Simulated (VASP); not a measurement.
Given:

```yaml
crystal:
  lattice:
    - [1.85106, -3.20613, 0.00000]
    - [1.85106, 3.20613, 0.00000]
    - [0.00000, 0.00000, 6.55738]
  atoms:
    - { symbol: Sn, position: [0.00000, 0.00000, 0.00000] }
    - { symbol: S, position: [0.33333, 0.66667, 0.22530] }
    - { symbol: S, position: [0.66667, 0.33333, 0.77470] }
```

Level of theory: PBE GGA, VASP's PBE PAW potentials (set 64) (plane waves; VASP). Settings: 480 eV cut-off, 6×6×4 Γ-centred mesh, Gaussian smearing of 0.050 eV, potentials Sn_d S.

Without a dispersion term in the relaxation, distances and binding between the weakly bound layers, chains or molecules are unreliable, and so is what depends on them. Unless said otherwise, spin-orbit coupling is left out, though it shifts the bands of the heavy elements here.

Each row applies one change to this cell, which was relaxed at other settings and keeps the small stress of the first row; at a fixed cut-off the stress holds a Pulay part, so it need not integrate to ΔE exactly. Stress is in GPa, positive when the cell is compressed; gaps are those on the k-mesh, and 0.00 means metallic.

| change | ΔE (meV/atom) | σxx | σyy | σzz | largest shear component, with its sign (GPa) | gap (eV) |
|---|---|---|---|---|---|---|
| none | 0.0 | 0.03 | 0.03 | 0.10 | 0.00 | 1.53 |
| biaxial strain of +0.5 % in the xz plane with the ions relaxed | 0.0 | -0.47 | -0.09 | 0.10 | 0.00 | 1.51 |
| biaxial strain of -2.0 % in the xy plane | [?] | [?] | [?] | [?] | [?] | [?] |
| uniaxial strain of +3.0 % along x | 7.8 | -3.21 | -1.18 | -1.01 | 0.06 | 1.36 |
| isotropic strain of +4.0 % | 63.6 | -6.02 | -6.02 | -5.14 | 0.00 | 1.25 |
| isotropic strain of +1.5 % | [?] | [?] | [?] | [?] | [?] | [?] |

**Question.** Fill in the missing entries.

**Answer.** 
- isotropic strain of +1.5 %, ΔE (meV/atom): 9.4
- isotropic strain of +1.5 %, σxx: -2.71
- isotropic strain of +1.5 %, σyy: -2.71
- isotropic strain of +1.5 %, σzz: -2.26
- isotropic strain of +1.5 %, largest shear component, with its sign (GPa): 0.00
- isotropic strain of +1.5 %, gap (eV): 1.42
- biaxial strain of -2.0 % in the xy plane, ΔE (meV/atom): 11.8
- biaxial strain of -2.0 % in the xy plane, σxx: 3.71
- biaxial strain of -2.0 % in the xy plane, σyy: 3.71
- biaxial strain of -2.0 % in the xy plane, σzz: 1.94
- biaxial strain of -2.0 % in the xy plane, largest shear component, with its sign (GPa): 0.00
- biaxial strain of -2.0 % in the xy plane, gap (eV): 1.56

Failed runs are left out, and for metals the shear rows, which the mesh's noise covers.

The compound is SnS2 in the 1T layered structure.
